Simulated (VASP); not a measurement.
Level of theory: revTPSS meta-GGA, VASP's PBE PAW potentials (set 64) (plane waves; VASP 6.6.1).

Input for VASP

**INCAR**
```
SYSTEM = Yb
PREC = Accurate
ENCUT = 520
EDIFF = 1E-7
NELM = 100
ALGO = Normal
LREAL = .FALSE.
LASPH = .TRUE.
ISMEAR = 0
SIGMA = 0.05
METAGGA = RTPSS
LMIXTAU = .TRUE.
LMAXMIX = 6
LWAVE = .FALSE.
LCHARG = .FALSE.
ISIF = 2
```

File KPOINTS:
```
Automatic mesh
0
Gamma
  9 9 9
```

POSCAR:
```
Yb
1
    0.0000000000     2.6853032543     2.6853032543
    2.6853032543     0.0000000000     2.6853032543
    2.6853032543     2.6853032543     0.0000000000
Yb
1
Direct
  0.0000000000   0.0000000000   0.0000000000
```

POTCAR, in this order: Yb_2 (PBE.64 set). Program: vasp_std.

What VASP printed:

OSZICAR:
```
       N       E                     dE             d eps       ncg     rms          rms(c)
DAV:   1     0.398947863125E+02    0.39895E+02   -0.46027E+03   576   0.917E+02
DAV:   2     0.354531296472E+02   -0.44417E+01   -0.43722E+01   696   0.528E+01
DAV:   3     0.354213871181E+02   -0.31743E-01   -0.31742E-01   832   0.514E+00
DAV:   4     0.354213545843E+02   -0.32534E-04   -0.32534E-04   768   0.153E-01
DAV:   5     0.354213544694E+02   -0.11491E-06   -0.11491E-06   776   0.637E-03    0.833E+00
DAV:   6     0.342244706181E+02   -0.11969E+01   -0.73660E-01   584   0.536E+00    0.500E+00
DAV:   7    -0.271080545558E+05   -0.27142E+05   -0.35142E+05   624   0.146E+06    0.190E+01
DAV:   8     0.342025510345E+02    0.27142E+05   -0.11966E+03   704   0.153E+02    0.707E-01
DAV:   9     0.342240835699E+02    0.21533E-01   -0.15369E-01   640   0.370E+00    0.610E-01
DAV:  10     0.342224762123E+02   -0.16074E-02   -0.39249E-03   832   0.547E-01    0.414E-01
DAV:  11     0.342241926224E+02    0.17164E-02   -0.46978E-04   592   0.102E-01    0.394E-01
DAV:  12     0.342240888755E+02   -0.10375E-03   -0.49525E-04   640   0.153E-01    0.619E-02
DAV:  13     0.342220956783E+02   -0.19932E-02   -0.66007E-04   600   0.151E-01    0.110E-01
DAV:  14     0.342221547395E+02    0.59061E-04   -0.53153E-05   704   0.377E-02    0.990E-02
DAV:  15     0.342221223479E+02   -0.32392E-04   -0.22810E-05   560   0.431E-02    0.159E-01
DAV:  16     0.342221784193E+02    0.56071E-04   -0.98689E-06   640   0.116E-02    0.168E-01
DAV:  17     0.342221748385E+02   -0.35807E-05   -0.33063E-07   672   0.533E-03    0.160E-01
DAV:  18     0.342221543069E+02   -0.20532E-04   -0.16479E-06   616   0.103E-02    0.144E-01
DAV:  19     0.342221482737E+02   -0.60332E-05   -0.32214E-06   656   0.132E-02    0.130E-01
DAV:  20     0.342221076434E+02   -0.40630E-04   -0.60438E-06   616   0.204E-02    0.102E-01
DAV:  21     0.342220735705E+02   -0.34073E-04   -0.16841E-05   648   0.342E-02    0.562E-02
DAV:  22     0.342220455010E+02   -0.28069E-04   -0.85249E-06   616   0.242E-02    0.236E-02
DAV:  23     0.342220405214E+02   -0.49795E-05   -0.21018E-06   648   0.120E-02    0.819E-03
DAV:  24     0.342220376328E+02   -0.28887E-05   -0.33668E-07   616   0.491E-03    0.158E-03
DAV:  25     0.342220375474E+02   -0.85352E-07   -0.85237E-08   624   0.210E-03
   1 F= 0.34222038E+02 E0= 0.34222061E+02  d E =-.468623E-04
```

**OUTCAR**
```
------------------------ aborting loop because EDIFF is reached ----------------------------------------
  FORCE on cell =-STRESS in cart. coord.  units (eV):
  Direction    XX          YY          ZZ          XY          YZ          ZX
  --------------------------------------------------------------------------------------
  Total       -0.0820188     -0.0820188     -0.0820188     -0.0000000     -0.0000000      0.0000000
  in kB       -3.3932338     -3.3932338     -3.3932338     -0.0000000     -0.0000000      0.0000000
  external PRESSURE =      -3.3932338 kB  Pullay stress =       0.0000000 kB
  volume of cell :       38.73
      direct lattice vectors                 reciprocal lattice vectors
     0.000000000  2.685303254  2.685303254    -0.186198709  0.186198709  0.186198709
     2.685303254  0.000000000  2.685303254     0.186198709 -0.186198709  0.186198709
     2.685303254  2.685303254  0.000000000     0.186198709  0.186198709 -0.186198709
 POSITION                                       TOTAL-FORCE (eV/Angst)
 -----------------------------------------------------------------------------------
      0.00000      0.00000      0.00000         0.000000      0.000000      0.000000
 -----------------------------------------------------------------------------------
    total drift:                               -0.000000     -0.000000      0.000000
  FREE ENERGIE OF THE ION-ELECTRON SYSTEM (eV)
  ---------------------------------------------------
  free  energy   TOTEN  =        34.2220375474 eV

  energy  without entropy=       34.2220844097  energy(sigma->0) =       34.22206098
```
(Selected blocks of OUTCAR.)

The 4f electrons, a full and non-magnetic shell in divalent Yb, are frozen in the core of the potential, so the 4f levels are missing from the bands.

The crystal is elemental Yb in the fcc structure. This cell is one point of a volume scan, at 1.03 of the reference volume.
